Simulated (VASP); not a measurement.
These are TPSS meta-GGA, VASP's PBE PAW potentials (set 64) (plane waves; VASP) values and carry that method's errors.

A VASP calculation is set up with these files.

**INCAR**
```
ALGO = Normal
EDIFF = 1E-6
ENCUT = 520
ISIF = 2
ISMEAR = 1
LASPH = T
LCHARG = F
LMAXMIX = 4
LMIXTAU = T
LREAL = F
LWAVE = F
METAGGA = TPSS
NELM = 100
PREC = Accurate
SIGMA = 0.1
SYSTEM = Sc3InN
```

File KPOINTS:
```
Automatic mesh
0
Gamma
6 6 6
0 0 0
```

**POSCAR**
```
Sc3InN
4.464460
  1.0000000000   0.0000000000   0.0000000000
  0.0000000000   1.0000000000   0.0000000000
  0.0000000000   0.0000000000   1.0000000000
Sc In N
3 1 1
Cart
  0.5000000000   0.5000000000   0.0000000000
  0.0000000000   0.5000000000   0.5000000000
  0.5000000000   0.0000000000   0.5000000000
  0.0000000000   0.0000000000   0.0000000000
  0.5000000000   0.5000000000   0.5000000000
```

POTCAR, in this order: Sc_sv In_d N (PBE.64 set). Program: vasp_std.

The run wrote:

**OSZICAR**
```
       N       E                     dE             d eps       ncg     rms          rms(c)
DAV:   1     0.104650634740E+04    0.10465E+04   -0.26751E+04  1602   0.293E+03
DAV:   2     0.319014156274E+02   -0.10146E+04   -0.10049E+04  1960   0.103E+03
DAV:   3    -0.954719414483E+02   -0.12737E+03   -0.12516E+03  1846   0.462E+02
DAV:   4    -0.113635436679E+03   -0.18163E+02   -0.17838E+02  2064   0.137E+02
DAV:   5    -0.115925066476E+03   -0.22896E+01   -0.22336E+01  2160   0.440E+01    0.159E+01
DAV:   6    -0.685750774967E+02    0.47350E+02   -0.38280E+01  1326   0.688E+01    0.777E+00
DAV:   7    -0.585898406414E+02    0.99852E+01   -0.29457E+01  1850   0.466E+01    0.631E+00
DAV:   8    -0.661773658665E+02   -0.75875E+01   -0.13267E+01  1742   0.298E+01    0.157E+00
DAV:   9    -0.661726666824E+02    0.46992E-02   -0.60167E-01  1894   0.838E+00    0.110E+00
DAV:  10    -0.661760964297E+02   -0.34297E-02   -0.12041E-01  2040   0.263E+00    0.323E-01
DAV:  11    -0.661913134226E+02   -0.15217E-01   -0.49228E-02  1620   0.223E+00    0.258E-01
DAV:  12    -0.662006461585E+02   -0.93327E-02   -0.40779E-03  1624   0.675E-01    0.132E-01
DAV:  13    -0.662016811787E+02   -0.10350E-02   -0.12323E-03  1646   0.332E-01    0.542E-02
DAV:  14    -0.662018376757E+02   -0.15650E-03   -0.10010E-04  1776   0.102E-01    0.200E-02
DAV:  15    -0.662018813171E+02   -0.43641E-04   -0.42135E-05  1626   0.571E-02    0.931E-03
DAV:  16    -0.662018933415E+02   -0.12024E-04   -0.28754E-05  1808   0.519E-02    0.406E-03
DAV:  17    -0.662018989238E+02   -0.55824E-05   -0.49253E-06  1304   0.221E-02    0.364E-03
DAV:  18    -0.662019016193E+02   -0.26955E-05   -0.28968E-06  1208   0.168E-02    0.100E-03
DAV:  19    -0.662019027000E+02   -0.10807E-05   -0.46089E-07   894   0.787E-03    0.510E-04
DAV:  20    -0.662019027191E+02   -0.19072E-07   -0.93832E-08   876   0.574E-03
   1 F= -.66201903E+02 E0= -.66201382E+02  d E =-.156335E-02
```

**OUTCAR**
```
------------------------ aborting loop because EDIFF is reached ----------------------------------------
  FORCE on cell =-STRESS in cart. coord.  units (eV):
  Direction    XX          YY          ZZ          XY          YZ          ZX
  --------------------------------------------------------------------------------------
  Total       -0.3880728     -0.3880728     -0.3880728     -0.0000000     -0.0000000      0.0000000
  in kB       -6.9874223     -6.9874223     -6.9874223     -0.0000000     -0.0000000      0.0000000
  external PRESSURE =      -6.9874223 kB  Pullay stress =       0.0000000 kB
  volume of cell :       88.98
      direct lattice vectors                 reciprocal lattice vectors
     4.464460000  0.000000000  0.000000000     0.223991255  0.000000000  0.000000000
     0.000000000  4.464460000  0.000000000     0.000000000  0.223991255  0.000000000
     0.000000000  0.000000000  4.464460000     0.000000000  0.000000000  0.223991255
 POSITION                                       TOTAL-FORCE (eV/Angst)
 -----------------------------------------------------------------------------------
      2.23223      2.23223      0.00000         0.000000      0.000000      0.000000
      0.00000      2.23223      2.23223         0.000000      0.000000      0.000000
      2.23223      0.00000      2.23223         0.000000      0.000000      0.000000
      0.00000      0.00000      0.00000         0.000000      0.000000      0.000000
      2.23223      2.23223      2.23223         0.000000      0.000000      0.000000
 -----------------------------------------------------------------------------------
    total drift:                                0.000000      0.000000      0.000000
  FREE ENERGIE OF THE ION-ELECTRON SYSTEM (eV)
  ---------------------------------------------------
  free  energy   TOTEN  =       -66.2019027191 eV

  energy  without entropy=      -66.2003393647  energy(sigma->0) =      -66.20138160
```
(Selected blocks of OUTCAR.)

**OUTCAR**
```
 val. band max:        6.4259988017   @ k =   0.3333   0.1667   0.0000

 cond. band min:       6.4427114163   @ k =   0.5000   0.1667   0.0000


 Fermi energy:         6.4279259266

 k-point     1 :       0.0000    0.0000    0.0000
  band No.  band energies     occupation
      1     -44.0145      2.00000
      2     -43.9208      2.00000
      3     -43.9208      2.00000
      4     -22.4060      2.00000
      5     -22.4060      2.00000
      6     -22.4060      2.00000
      7     -22.1810      2.00000
      8     -22.1810      2.00000
      9     -22.1810      2.00000
     10     -22.0138      2.00000
     11     -22.0138      2.00000
     12     -22.0138      2.00000
     13      -8.9824      2.00000
     14      -7.7356      2.00000
     15      -7.7356      2.00000
     16      -7.7342      2.00000
     17      -7.7342      2.00000
     18      -7.7342      2.00000
     19      -0.8413      2.00000
     20       3.2580      2.00000
     21       3.2580      2.00000
     22       3.2580      2.00000
     23       5.4740      2.00000
     24       5.4740      2.00000
     25       5.8578      2.00000
     26       5.8578      2.00000
     27       5.8578      2.00000
     28       7.8179     -0.00000
     29       7.8179     -0.00000
     30       7.8179     -0.00000

 k-point     2 :       0.1667    0.0000    0.0000
  band No.  band energies     occupation
      1     -44.0089      2.00000
      2     -43.9262      2.00000
      3     -43.9207      2.00000
      4     -22.3917      2.00000
      5     -22.3917      2.00000
      6     -22.3870      2.00000
      7     -22.1863      2.00000
      8     -22.1863      2.00000
      9     -22.1834      2.00000
     10     -22.0464      2.00000
     11     -22.0241      2.00000
     12     -22.0241      2.00000
     13      -8.8773      2.00000
     14      -7.7337      2.00000
     15      -7.7325      2.00000
     16      -7.7316      2.00000
     17      -7.7316      2.00000
     18      -7.7257      2.00000
...
```

Unless said otherwise, spin-orbit coupling is left out, though it shifts the bands of the heavy elements here.

The structure comes from a computed database's Sc3InN entry (Pm-3m); how it stands against other phases isn't given here. The cell was not relaxed at this level. The run is one of a series of settings (GGA removed, LMIXTAU = .TRUE., METAGGA = TPSS against the base run), some of them coarse on purpose. The electron count is odd and the run is not spin-polarised, which forces a metal.
